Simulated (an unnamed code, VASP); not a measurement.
## SnCl2: VASP beside the unnamed code

File INCAR:

```
SYSTEM = SnCl2
  PREC = Accurate
  ENCUT = 520
  EDIFF = 1E-7
  ISMEAR = 0
  SIGMA = 0.02
  LREAL = .False.
  LASPH = .True.
  NELM = 100
  ALGO = Fast
  ISIF = 2
  LWAVE = .False.
  LCHARG = .False.
  LDIPOL = .True.
  IDIPOL = 3
  DIPOL = 0.5 0.5 0.500
  GGA = PE
  IVDW = 12
  IBRION = 2
  NSW = 60
  EDIFFG = -0.01
```

Contents of KPOINTS:

```
Automatic mesh
0
Gamma
  9 9 1
  0 0 0
```

The input POSCAR:

```
SnCl2
1.0
    4.3139542750      0.0000000000      0.0000000000
   -2.1569771375      3.7359939929      0.0000000000
    0.0000000000      0.0000000000     32.0000000000
Sn Cl
1 2
Direct
    0.0000000000      0.0000000000      0.5000000000
    0.3333333333      0.6666666667      0.5474530904
    0.6666666667      0.3333333333      0.4525469096
```

Input for the unnamed code:

```yaml
crystal:
  lattice:
    - [4.313954275, 0.0, 0.0]
    - [-2.1569771375, 3.7359939929, 0.0]
    - [0.0, 0.0, 32.0]
  atoms:
    - { symbol: Sn, position: [0.0, 0.0, 0.5] }
    - { symbol: Cl, position: [0.3333333333, 0.6666666667, 0.5474530904] }
    - { symbol: Cl, position: [0.6666666667, 0.3333333333, 0.4525469096] }
  periodic: [true, true, false]
basis:
  ecutwfc: 420
kpoints:
  mp_grid: { grid: [9, 9, 1] }
  band_path:
    path:
      - [0, 0, 0]
      - [0.5, 0, 0]
      - [0.3333333333333, 0.3333333333333, 0]
      - [0, 0, 0]
    npoints: 8
hamiltonian:
  xc: pbe
  dispersion: d3bj
scf:
  occupations: { method: gaussian, width: 0.02 }
output:
  forces: true
  stress: true
  eigenvalues: true
  write_density: true
  write_potential: true
  elf: true
  volumetric_format: npy
relax:
  adjacent_minimum: "off"
  f_tol: 0.01
  max_steps: 40
```

Change from the starting cell: biaxial strain +0.020, atoms relaxed.

Alike in both runs: task relaxation of the atoms; functional PBE; dispersion D3(BJ); k mesh 9 × 9 × 1; occupations gaussian, width 0.02 eV; no spin polarisation.

|  | VASP | unnamed code |
| --- | --- | --- |
| version | VASP 6.6.1 | unnamed code |
| potentials or method | VASP PAW PBE potentials, release 64 (Sn_d, Cl) | scalar-relativistic, plane waves, PAW |
| plane-wave cutoff (eV) | 520 | 420 |
| valence electrons in the cell | 28 | 28 |

```csv
,VASP,unnamed code,unnamed code less VASP
"gap on the k mesh at the Fermi level, each at its own relaxed structure (eV)",2.34,2.34,-0.001
energy change over the relaxation (meV/atom),-3,-3,-0.1
```

The unnamed code warned: «stress_scf_threshold_loose».

Caveats: spin-orbit coupling is left out, which moves the levels of the heavy elements.

Run times:

- unnamed code: 35 s of wall time on 1 thread (processor not recorded), started by `dft run input.yaml --threads 1 --pin off --max-ram 3072MiB --backend cpu --events-out ev --progress --plain --runs-dir out`.

Each time is that of a single run on a shared host, so it is rough. The unnamed code's time covers its whole relaxation, of 4 steps. The unnamed code was a development build.
